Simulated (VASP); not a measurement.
Method: PBE GGA, VASP's PBE PAW potentials (set 64) (plane waves; VASP).

Input for VASP

**KPOINTS**
```
kpoints
0
gamma
 4 4 4
0 0 0
```

### INCAR
```
SYSTEM=Al4Ga4N8
PREC=Accurate; ENCUT=500; LREAL=Auto
LASPH=.TRUE.
EDIFF=1E-6; NELM=100; ALGO=Normal
LMAXMIX=4
ISMEAR=0; SIGMA=0.05
GGA=PE
IBRION=2; NSW=60; ISIF=3
EDIFFG=-0.02
LWAVE=.FALSE.; LCHARG=.FALSE.
```

### POSCAR
```
Al4Ga4N8
1
    3.1714507336    -5.4946555652    -0.0016568574
    3.1714507336     5.4946555652    -0.0016568574
   -0.0026701984     0.0000000000     5.1350748561
Ga Al N
4 4 8
Direct
  0.3346768972   0.1688530366   0.5015894513
  0.3328991442   0.6650250978   0.5013253308
  0.1650250978   0.8329001442   0.0013253308
  0.6688530366   0.8346778972   0.0015894513
  0.1642854613   0.3315491482   0.0017600938
  0.8337998678   0.1684625229   0.5017341767
  0.6684625229   0.3337988678   0.0017341767
  0.8315491482   0.6642854613   0.5017600938
  0.3378887747   0.1751491101   0.8880113365
  0.1581708617   0.3286689469   0.3729712854
  0.3297963738   0.6588574351   0.8849780353
  0.1588574351   0.8297973738   0.3849780353
  0.8370656134   0.1748457082   0.8756302903
  0.6748457082   0.3370646134   0.3756302903
  0.8286689469   0.6581708617   0.8729712854
  0.6751491101   0.8378897747   0.3880113365
```

POTCAR, in this order: Ga_d Al N (PBE.64 set). Program: vasp_std.

### Question
What will the output report for the number of irreducible k-points (NKPTS), largest plane-wave count, number of space-group operations, FFT grid (NGX, NGY, NGZ)?

### Answer

```yaml
number of irreducible k-points (NKPTS): 24
largest_plane_wave_count: 4582
number_of_space_group_operations: 2
FFT grid (NGX, NGY, NGZ): 48 × 48 × 40
```
